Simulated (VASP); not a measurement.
A cell of Ta (bcc) near equilibrium:

```
CELL_PARAMETERS angstrom
     -1.65973     1.65973     1.65973
      1.65973    -1.65973     1.65973
      1.65973     1.65973    -1.65973
ATOMIC_POSITIONS crystal
  Ta 0.00000 0.00000 0.00000
```

Computed with PBE GGA, VASP's PBE PAW potentials (set 64) (plane waves; VASP).

```csv
run,ΔE (meV/atom),σxx,σyy,σzz,"largest shear component, with its sign (GPa)",largest force (eV/Å)
as it is,0.0,-0.01,-0.01,-0.01,0.00,0.000
after one change,0.3,-0.88,-0.88,-1.33,0.00,0.000
```
Stress is in GPa, positive when the cell is compressed.

**Question.** Name the change that produced these shifts.
(A) uniaxial strain of +1.5 % along z
(B) uniaxial strain of +0.5 % along z
(C) biaxial strain of -1.0 % in the yz plane
(D) biaxial strain of -4.0 % in the xy plane

**Answer.** B, uniaxial strain of +0.5 % along z

The compound is Ta in the bcc structure.
